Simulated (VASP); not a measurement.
Calculation: optB88-vdW, VASP's PBE PAW potentials (set 64) (plane waves; VASP).

Input for VASP

### POSCAR
```
MgI2
1
    4.1500000000     0.0000000000     0.0000000000
   -2.0750000000     3.5940050000     0.0000000000
    0.0000000000     0.0000000000     6.8600000000
Mg I
1 2
Direct
  0.0000000000   0.0000000000   0.0000000000
  0.3333330000   0.6666670000   0.2420000000
  0.6666670000   0.3333330000   0.7580000000
```

**KPOINTS**
```
Automatic mesh
0
Gamma
6 6 3
0 0 0
```

INCAR:
```
! general
SYSTEM    =  MgI2
PREC      =  Accurate
ENCUT     =  480
LREAL     =  .FALSE.
LASPH     =  .TRUE.

! electronic loop
EDIFF     =  1E-6
NELM      =  100
ALGO      =  Normal
LMAXMIX   =  4

! smearing
ISMEAR    =  0
SIGMA     =  0.05

! functional
GGA       =  BO
LUSE_VDW  =  .TRUE.
AGGAC     =  0.0
PARAM1    =  0.1833333333
PARAM2    =  0.22

! ions
IBRION    =  2
NSW       =  60
ISIF      =  3
EDIFFG    =  -0.02

! output
LWAVE     =  .FALSE.
LCHARG    =  .FALSE.
```

POTCAR, in this order: Mg I (PBE.64 set). Program: vasp_std.

The resulting files:

OSZICAR:
```
       N       E                     dE             d eps       ncg     rms          rms(c)
DAV:   1     0.816391024544E+02    0.81639E+02   -0.56138E+03   408   0.979E+02
DAV:   2     0.326752183892E+01   -0.78372E+02   -0.73667E+02   588   0.149E+02
DAV:   3    -0.253550491552E+01   -0.58030E+01   -0.57809E+01   524   0.485E+01
DAV:   4    -0.264237504740E+01   -0.10687E+00   -0.10683E+00   524   0.816E+00
DAV:   5    -0.264405177060E+01   -0.16767E-02   -0.16767E-02   516   0.104E+00    0.372E+00
DAV:   6    -0.250005287308E+01    0.14400E+00   -0.21498E-01   440   0.256E+00    0.258E+00
DAV:   7    -0.248606694989E+01    0.13986E-01   -0.16184E-01   484   0.231E+00    0.842E-01
DAV:   8    -0.248640774477E+01   -0.34079E-03   -0.81760E-03   452   0.596E-01    0.258E-01
DAV:   9    -0.248679742561E+01   -0.38968E-03   -0.12877E-03   476   0.300E-01    0.781E-02
DAV:  10    -0.248679338173E+01    0.40439E-05   -0.17151E-05   536   0.359E-02    0.601E-02
DAV:  11    -0.248680061577E+01   -0.72340E-05   -0.10397E-05   476   0.298E-02    0.148E-02
DAV:  12    -0.248680145682E+01   -0.84105E-06   -0.48579E-06   472   0.178E-02
   1 F= -.24868015E+01 E0= -.24868015E+01  d E =-.248680E+01
       N       E                     dE             d eps       ncg     rms          rms(c)
DAV:   1    -0.251924730135E+01   -0.32447E-01   -0.51110E-01   460   0.378E+00    0.808E-01
DAV:   2    -0.249690535016E+01    0.22342E-01   -0.38680E-02   416   0.118E+00    0.362E-01
DAV:   3    -0.249171651708E+01    0.51888E-02   -0.17156E-02   428   0.647E-01    0.247E-01
DAV:   4    -0.249164068112E+01    0.75836E-04   -0.29462E-04   544   0.134E-01    0.236E-01
DAV:   5    -0.249149522518E+01    0.14546E-03   -0.26708E-04   448   0.954E-02    0.369E-02
DAV:   6    -0.249149382477E+01    0.14004E-05   -0.12505E-05   460   0.254E-02    0.140E-02
DAV:   7    -0.249149108369E+01    0.27411E-05   -0.33790E-06   464   0.123E-02    0.769E-03
DAV:   8    -0.249149111677E+01   -0.33078E-07   -0.32655E-07   236   0.408E-03
   2 F= -.24914911E+01 E0= -.24914911E+01  d E =-.468966E-02
       N       E                     dE             d eps       ncg     rms          rms(c)
DAV:   1    -0.249176122694E+01   -0.27014E-03   -0.41392E-03   468   0.342E-01    0.759E-02
DAV:   2    -0.249157961626E+01    0.18161E-03   -0.30551E-04   408   0.105E-01    0.340E-02
DAV:   3    -0.249153932903E+01    0.40287E-04   -0.13974E-04   432   0.583E-02    0.209E-02
DAV:   4    -0.249153905728E+01    0.27174E-06   -0.23441E-06   412   0.124E-02
   3 F= -.24915391E+01 E0= -.24915391E+01  d E =-.473760E-02
```

OUTCAR:
```
------------------------ aborting loop because EDIFF is reached ----------------------------------------
  FORCE on cell =-STRESS in cart. coord.  units (eV):
  Direction    XX          YY          ZZ          XY          YZ          ZX
  --------------------------------------------------------------------------------------
  Total       -0.0087156     -0.0087156     -0.0445622      0.0000000      0.0000000      0.0000000
  in kB       -0.1339643     -0.1339643     -0.6849538      0.0000000      0.0000000      0.0000000
  external PRESSURE =      -0.3176275 kB  Pullay stress =       0.0000000 kB
  volume of cell :      104.24
      direct lattice vectors                 reciprocal lattice vectors
     4.175895335  0.000000000 -0.000000000     0.239469603  0.138257857  0.000000000
    -2.087947668  3.616431010  0.000000000     0.000000000  0.276515713  0.000000000
    -0.000000000 -0.000000000  6.902185417     0.000000000  0.000000000  0.144881648
 POSITION                                       TOTAL-FORCE (eV/Angst)
 -----------------------------------------------------------------------------------
      0.00000      0.00000     -0.00000        -0.000000      0.000000     -0.000000
     -0.00000      2.41096      1.67640        -0.000000     -0.000000      0.015975
      2.08795      1.20548      5.22578         0.000000      0.000000     -0.015975
 -----------------------------------------------------------------------------------
    total drift:                                0.000000     -0.000000      0.000000
  FREE ENERGIE OF THE ION-ELECTRON SYSTEM (eV)
  ---------------------------------------------------
  free  energy   TOTEN  =        -2.4915390573 eV

  energy  without entropy=       -2.4915390573  energy(sigma->0) =       -2.49153906

 reached required accuracy - stopping structural energy minimisation
```
(Selected blocks of OUTCAR.)

File CONTCAR:
```
MgI2
   1.00000000000000
     4.1758953353848485    0.0000000000000000   -0.0000000000000000
    -2.0879476676924242    3.6164310103137969    0.0000000000000000
    -0.0000000000000000   -0.0000000000000000    6.9021854171601502
  Mg              I
     1     2
Direct
     0.0000000000000000    0.0000000000000000    0.0000000000000000
     0.3333330000000032    0.6666669999999968    0.2428799972268629
     0.6666669999999968    0.3333330000000032    0.7571200027731372
```

The compound is MgI2 in the 1T layered structure. This run relaxes it. Symmetry was kept, so distortions that lower it aren't found.
